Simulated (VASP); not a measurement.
VASP runs on HfGa$_{5}$Co (space group P4/mmm) share one base input (PBEsol GGA, plane waves, VASP's PBE PAW potentials (set 64)) and change the settings named in each case.

**INCAR**
```
SYSTEM=HfGa5Co
PREC=Accurate; ENCUT=300; LREAL=.FALSE.
LASPH=.TRUE.
EDIFF=1E-6; NELM=100; ALGO=Normal
LMAXMIX=6
ISMEAR=0; SIGMA=0.136
GGA=PS
ISIF=2
LWAVE=.FALSE.; LCHARG=.FALSE.
```

File POSCAR:
```
HfGa5Co
1
    4.0961700000     0.0000000000     0.0000000000
    0.0000000000     4.0961700000     0.0000000000
    0.0000000000     0.0000000000     6.5239800000
Hf Ga Co
1 5 1
Direct
  0.0000000000   0.0000000000   0.0000000000
  0.0000000000   0.5000000000   0.3035200000
  0.0000000000   0.5000000000   0.6964800000
  0.5000000000   0.0000000000   0.3035200000
  0.5000000000   0.0000000000   0.6964800000
  0.5000000000   0.5000000000   0.0000000000
  0.0000000000   0.0000000000   0.5000000000
```

### KPOINTS
```
Regular mesh
0
G
5 5 4
0 0 0
```

POTCAR, in this order: Hf_pv Ga_d Co (PBE.64 set). Program: vasp_std.

Q: The input is changed, and against the base run the pressure decreases by 0.11 GPa; the largest force goes up by 0.002 eV/Å. Name the change that produced these shifts.
(A) KPOINTS 2×2×1 Γ-centred mesh
(B) GGA removed, POTCAR Hf_pv Ga_d Co (LDA.64 set)
(C) GGA_COMPAT = .FALSE., LNONCOLLINEAR = .TRUE., LSORBIT = .TRUE., MAGMOM = 0.0 0.0 0.0 0.0 0.0 0.0 0.0 0.0 0.0 0.0 0.0 0.0 0.0 0.0 0.0 0.0 0.0 0.0 0.0 0.0 0.0, program vasp_ncl

A: C, GGA_COMPAT = .FALSE., LNONCOLLINEAR = .TRUE., LSORBIT = .TRUE., MAGMOM = 0.0 0.0 0.0 0.0 0.0 0.0 0.0 0.0 0.0 0.0 0.0 0.0 0.0 0.0 0.0 0.0 0.0 0.0 0.0 0.0 0.0, program vasp_ncl

At this cut-off the stress carries a Pulay error, which pulls relaxed volumes low.

The structure comes from a computed database's HfGa5Co entry (P4/mmm); how it stands against other phases isn't given here. The cell was not relaxed at this level. The run is not spin-polarised, so no magnetic state was tried.
